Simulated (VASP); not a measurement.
The input files of a VASP run:

KPOINTS:
```
Automatic mesh
0
Gamma
9 9 9
0 0 0
```

**POSCAR**
```
Eu
1
   -2.2900000000     2.2900000000     2.2900000000
    2.2900000000    -2.2900000000     2.2900000000
    2.2900000000     2.2900000000    -2.2900000000
Eu
1
Direct
  0.0000000000   0.0000000000   0.0000000000
```

**INCAR**
```
SYSTEM = Eu
PREC = Accurate
ENCUT = 400
EDIFF = 1E-6
NELM = 100
ALGO = Normal
LREAL = .FALSE.
LASPH = .TRUE.
ISMEAR = 1
SIGMA = 0.1
LMAXMIX = 6
LWAVE = .FALSE.
LCHARG = .FALSE.
ISIF = 2
METAGGA = R2SCAN
LEPSILON = .TRUE.
```

POTCAR, in this order: Eu_2 (PBE.64 set). Program: vasp_std.

The resulting files:

**standard output**
```
 POSCAR found type information on POSCAR Eu
 POSCAR found :  1 types and       1 ions
 Reading from existing POTCAR
 Reading from existing POTCAR

 -----------------------------------------------------------------------------
|                                                                             |
|               ----> ADVICE to this user running VASP <----                  |
|                                                                             |
|     You enforced a specific xc type in the INCAR file but a different       |
|     type was found in the POTCAR file.                                      |
|     I HOPE YOU KNOW WHAT YOU ARE DOING!                                     |
|                                                                             |
 -----------------------------------------------------------------------------

 LDA part: xc-table for (None), standard interpolation
 POSCAR, INCAR and KPOINTS ok, starting setup
 WAVECAR not read
 entering main loop
       N       E                     dE             d eps       ncg     rms          rms(c)
DAV:   1    -0.193934612278E+02   -0.19393E+02   -0.34367E+03   584   0.684E+02
DAV:   2    -0.274612493680E+02   -0.80678E+01   -0.78440E+01   832   0.961E+01
DAV:   3    -0.276036229127E+02   -0.14237E+00   -0.13800E+00   808   0.921E+00
DAV:   4    -0.276045680251E+02   -0.94511E-03   -0.94490E-03   848   0.101E+00
DAV:   5    -0.276045754775E+02   -0.74524E-05   -0.74525E-05   832   0.711E-02    0.763E+00
DAV:   6    -0.271165343188E+02    0.48804E+00   -0.45668E-01   728   0.650E+00    0.442E+00
DAV:   7    -0.271309864006E+02   -0.14452E-01   -0.24316E-02   944   0.144E+00    0.160E-01
DAV:   8    -0.271316598650E+02   -0.67346E-03   -0.38139E-04   680   0.156E-01    0.643E-02
DAV:   9    -0.271319453091E+02   -0.28544E-03   -0.39546E-04   840   0.181E-01    0.127E-02
DAV:  10    -0.271319450208E+02    0.28832E-06   -0.64801E-06   768   0.220E-02
   1 F= -.27131945E+02 E0= -.27131552E+02  d E =-.117999E-02

 -----------------------------------------------------------------------------
|                                                                             |
|     EEEEEEE  RRRRRR   RRRRRR   OOOOOOO  RRRRRR      ###     ###     ###     |
|     E        R     R  R     R  O     O  R     R     ###     ###     ###     |
|     E        R     R  R     R  O     O  R     R     ###     ###     ###     |
|     EEEEE    RRRRRR   RRRRRR   O     O  RRRRRR       #       #       #      |
|     E        R   R    R   R    O     O  R   R                               |
|     E        R    R   R    R   O     O  R    R      ###     ###     ###     |
|     EEEEEEE  R     R  R     R  OOOOOOO  R     R     ###     ###     ###     |
|                                                                             |
|     You have switched on METAGGA and linear-response routines. This         |
|     combination is currently not supported. If you have selected            |
|     LEPSILON=.TRUE., you can try using LCALCEPS=.TRUE. instead. In all      |
|     other cases, VASP will stop. SOOO sorry...                              |
|                                                                             |
|       ---->  I REFUSE TO CONTINUE WITH THIS SICK JOB ... BYE!!! <----       |
|                                                                             |
 -----------------------------------------------------------------------------
```

From input and log, find the fault in this run and mend it.

The cause: LEPSILON was set with a meta-GGA. VASP stops with an error: You have switched on METAGGA and linear-response routines. This combination is currently not supported. If you have selected LEPSILON=.TRUE., you can try using LCALCEPS=.TRUE. instead. In all other cases, VASP will stop. SOOO sorry... ----> I REFUSE TO CONTINUE WITH THIS SICK JOB ... BYE!!! <---- To mend it, take out LEPSILON: bcc Eu is a metal, for which neither LEPSILON nor LCALCEPS gives a meaningful static dielectric constant. For an insulator, use a GGA with LEPSILON, or finite fields (LCALCEPS) with the meta-GGA. The plain static run on this cell (PBE GGA, plane waves, VASP's PBE PAW potentials (set 64)) converges, and its OSZICAR ends with
```
   1 F= -.18458575E+01 E0= -.18453634E+01  d E =-.148229E-02
```

The compound is Eu in the bcc structure. The cell was not relaxed at this level. The 4f electrons are frozen in the core of the lanthanide potential, so the 4f levels and their magnetism are missing.
